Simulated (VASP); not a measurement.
Computed with PBE GGA with D3 dispersion (Becke-Johnson damping), VASP's PBE PAW potentials (set 64) (plane waves; VASP).

VASP input:

File KPOINTS:
```
Automatic mesh
0
gamma
  4 4 1
0 0 0
```

### POSCAR
```
WSe2 on Co
27.348680
  0.2398653244   0.0000000000   0.0000000000
 -0.1199326622   0.2077294407   0.0000000000
  0.0000000000   0.0000000000   1.0000000000
Co W Se
28 4 8
Cartesian
  0.0513673772   0.0099254009   0.2830745401
  0.0512694791   0.0094365687   0.4307805032
  0.0171693213   0.0496421333   0.3548147265
  0.0184179601   0.0493300492   0.5017620676
  0.0342794091   0.0987795292   0.2832605530
  0.0343856300   0.0990961851   0.4312959574
 -0.0000001199   0.1384863630   0.3544813059
 -0.0000001199   0.1384863630   0.5027319513
  0.0172473662   0.1880265119   0.2832605530
  0.0169200237   0.1879601738   0.4312959574
  0.1027366950   0.0198094995   0.3549087450
  0.1013048162   0.0201740890   0.5015318385
  0.1199327821   0.0692430777   0.2830169992
  0.1199327821   0.0692430777   0.4306705576
  0.0857198465   0.1088521134   0.3549087450
  0.0867515297   0.1099098618   0.5015318385
  0.1028446239   0.1582812918   0.2830745401
  0.1024702318   0.1586104901   0.4307805032
  0.0683566481   0.1977774408   0.3548147265
  0.0680026015   0.1990148356   0.5017620676
  0.2055859855   0.0395227480   0.2830745401
  0.2060582757   0.0396823819   0.4307805032
  0.1713414451   0.0790678278   0.3549087450
  0.1717416407   0.0776454898   0.5015318385
 -0.0515267754   0.1286528404   0.2832605530
 -0.0513056537   0.1284025225   0.4312959574
 -0.0855259694   0.1680393073   0.3548147265
 -0.0864205616   0.1671139966   0.5017620676
  0.0607026002   0.1035943887   0.6492131127
  0.1197986417   0.0007727935   0.6492131127
  0.1792967447   0.1033622585   0.6492131127
  0.0000000000   0.0000000000   0.6486292998
 -0.0000001199   0.1384863630   0.7106838281
 -0.0000001199   0.1384863630   0.5880717953
  0.0599701514   0.0348786847   0.7102634100
  0.0589275266   0.0350859594   0.5861373003
  0.1201531771   0.1383544297   0.7102634100
  0.1208539946   0.1391537318   0.5861373003
  0.1796742983   0.0344965340   0.7102634100
  0.1800161055   0.0334899572   0.5861373003
```

### INCAR
```
ISMEAR = 1   ! Methfessel-Paxton
SYMPREC = 1E-4
LDIPOL = T
ENCUT = 350   ! plane-wave cut-off (eV)
EDIFF = 1E-6   ! SCF stop (eV)
MAGMOM = 28*1.7 12*0.0
LCHARG = F
GGA = PE   ! PBE
IDIPOL = 3
ISPIN = 2
SIGMA = 0.1
LWAVE = F
ALGO = Normal   ! blocked Davidson
NELM = 100
LORBIT = 11   ! lm-projected
LREAL = Auto
LVHAR = T
PREC = Normal
SYSTEM = WSe2 on Co
DIPOL = 0.5 0.5 0.5
LASPH = T   ! aspherical one-centre terms
IVDW = 12
NELMIN = 4
LMAXMIX = 6   ! l cut-off of mixed one-centre charges
```

POTCAR, in this order: Co W Se (PBE.64 set). Program: vasp_std. Read from the step before: WAVECAR.

Output of the run:

OSZICAR:
```
       N       E                     dE             d eps       ncg     rms          rms(c)
DAV:   1    -0.274642236490E+03   -0.27464E+03   -0.52492E-06  2520   0.183E-02    0.175E-02
DAV:   2    -0.274642669288E+03   -0.43280E-03   -0.90306E-04  4862   0.267E-01    0.248E-01
DAV:   3    -0.274642222172E+03    0.44712E-03   -0.78961E-04  4776   0.256E-01    0.517E-02
DAV:   4    -0.274642234488E+03   -0.12316E-04   -0.11485E-05  3860   0.487E-02    0.120E-02
DAV:   5    -0.274642233727E+03    0.76115E-06   -0.61039E-06  2488   0.209E-02
   1 F= -.28980526E+03 E0= -.28980605E+03  d E =0.235820E-02  mag=    47.0862
```

**OUTCAR**
```
------------------------ aborting loop because EDIFF is reached ----------------------------------------
 Edisp (eV)  -15.16303
  FORCE on cell =-STRESS in cart. coord.  units (eV):
  Direction    XX          YY          ZZ          XY          YZ          ZX
  --------------------------------------------------------------------------------------
  Total     -12.16397   -12.16396    -5.21444    -0.00003     0.00000     0.00000
  in kB     -19.12103   -19.12102    -8.19678    -0.00004     0.00000     0.00000
  external pressure =      -15.48 kB  Pullay stress =        0.00 kB
  volume of cell :     1019.24
      direct lattice vectors                 reciprocal lattice vectors
     6.560000000  0.000000000  0.000000000     0.152439024  0.088010722  0.000000000
    -3.280000000  5.681126000  0.000000000     0.000000000  0.176021444  0.000000000
     0.000000000  0.000000000 27.348680000     0.000000000  0.000000000  0.036564836
 POSITION                                       TOTAL-FORCE (eV/Angst)
 -----------------------------------------------------------------------------------
      1.40483      0.27145      7.74172         0.000799     -0.010368      0.165224
      1.40215      0.25808     11.78128         0.004464      0.004472     -0.139167
      0.46956      1.35765      9.70371        -0.001677     -0.038003      0.049776
      0.50371      1.34911     13.72253        -0.072447     -0.018369     -0.102929
      0.93750      2.70149      7.74680        -0.006850      0.033788      0.113854
      0.94040      2.71015     11.79538        -0.001032     -0.002263     -0.142501
     -0.00000      3.78742      9.69460         0.000000      0.000000      0.150380
     -0.00000      3.78742     13.74906         0.000000      0.000000     -0.095616
      0.47169      5.14228      7.74680        -0.025836     -0.022826      0.113854
      0.46274      5.14046     11.79538         0.002475      0.000238     -0.142501
      2.80971      0.54176      9.70629         0.004435      0.003638      0.053529
      2.77055      0.55173     13.71623         0.059500      0.000535     -0.091374
      3.28000      1.89371      7.74014         0.000000      0.000000      0.174960
      3.28000      1.89371     11.77827        -0.000000      0.000000     -0.126663
      2.34432      2.97696      9.70629         0.000933     -0.005660      0.053529
      2.37254      3.00589     13.71623        -0.029287     -0.051796     -0.091374
      2.81266      4.32878      7.74172        -0.009379      0.004492      0.165224
      2.80243      4.33779     11.78128         0.001641     -0.006102     -0.139167
      1.86946      5.40895      9.70371         0.033750      0.017549      0.049776
      1.85978      5.44279     13.72253         0.052131     -0.053557     -0.102929
      5.62251      1.08089      7.74172         0.008580      0.005876      0.165224
      5.63542      1.08526     11.78128        -0.006105      0.001630     -0.139167
      4.68596      2.16240      9.70629        -0.005368      0.002022      0.053529
      4.69691      2.12350     13.71623        -0.030214      0.051261     -0.091374
     -1.40919      3.51849      7.74680         0.032686     -0.010961      0.113854
     -1.40314      3.51164     11.79538        -0.001444      0.002025     -0.142501
     -2.33902      4.59565      9.70371        -0.032073      0.020454      0.049776
     -2.36349      4.57035     13.72253         0.020316      0.071925     -0.102929
      1.66014      2.83317     17.75512        -0.169982      0.239164     -0.168860
      3.27633      0.02113     17.75512        -0.122131     -0.266791     -0.168860
      4.90353      2.82682     17.75512         0.292114      0.027627     -0.168860
      0.00000      0.00000     17.73916        -0.000000      0.000000      0.428208
     -0.00000      3.78742     19.43626         0.000000      0.000000     -0.236002
     -0.00000      3.78742     16.08299        -0.000000      0.000000      0.238253
      1.64010      0.95389     19.42477        -0.126509     -0.124610      0.200732
      1.61159      0.95955     16.03008         0.176297      0.051393     -0.116123
      3.28603      3.78381     19.42477        -0.044661      0.171866      0.200732
      3.30520      3.80567     16.03008        -0.043641     -0.178374     -0.116123
      4.91385      0.94343     19.42477         0.171170     -0.047255      0.200732
      4.92320      0.91591     16.03008        -0.132656      0.126981     -0.116123
 -----------------------------------------------------------------------------------
    total drift:                                0.009507     -0.005342     -0.018208
  FREE ENERGIE OF THE ION-ELECTRON SYSTEM (eV)
  ---------------------------------------------------
  free  energy   TOTEN  =      -289.8052644994 eV

  energy  without entropy=     -289.8076226957  energy(sigma->0) =     -289.80605056

 total charge

# of ion       s       p       d       tot
------------------------------------------
    1        0.491   0.420   7.233   8.144
    2        0.496   0.539   7.262   8.297
    3        0.491   0.529   7.259   8.280
    4        0.482   0.464   7.298   8.244
    5        0.491   0.421   7.236   8.148
    6        0.494   0.536   7.255   8.285
    7        0.492   0.529   7.260   8.281
    8        0.482   0.513   7.305   8.300
    9        0.491   0.421   7.236   8.148
   10        0.494   0.536   7.255   8.285
   11        0.492   0.530   7.259   8.281
   12        0.485   0.460   7.293   8.239
   13        0.490   0.420   7.232   8.142
   14        0.493   0.535   7.260   8.287
   15        0.492   0.530   7.259   8.281
   16        0.485   0.460   7.293   8.239
   17        0.491   0.420   7.233   8.144
   18        0.496   0.539   7.262   8.297
   19        0.491   0.529   7.259   8.280
   20        0.482   0.464   7.298   8.244
   21        0.491   0.420   7.233   8.144
   22        0.496   0.539   7.262   8.297
   23        0.492   0.530   7.259   8.281
   24        0.485   0.460   7.293   8.239
   25        0.491   0.421   7.236   8.148
   26        0.494   0.536   7.255   8.285
   27        0.491   0.529   7.259   8.280
   28        0.482   0.464   7.298   8.244
   29        0.531   0.606   4.217   5.353
   30        0.531   0.606   4.217   5.353
   31        0.531   0.606   4.217   5.353
   32        0.530   0.606   4.224   5.361
   33        1.475   2.337   0.067   3.879
   34        1.466   2.346   0.107   3.920
   35        1.475   2.352   0.072   3.898
   36        1.465   2.337   0.099   3.902
   37        1.475   2.352   0.072   3.898
   38        1.465   2.337   0.099   3.902
   39        1.475   2.352   0.072   3.898
   40        1.465   2.337   0.099   3.902
--------------------------------------------------
tot         27.610  34.869 220.903 283.381

...
```
(Selected blocks of OUTCAR.)

This is a single-point run, converged in its electrons, on a geometry that is not fully relaxed: forces reach 0.43 eV/Å.  The moments were started parallel, and other spin orders were not tried in this run.

The cell is a stack of two materials strained to share one in-plane lattice.
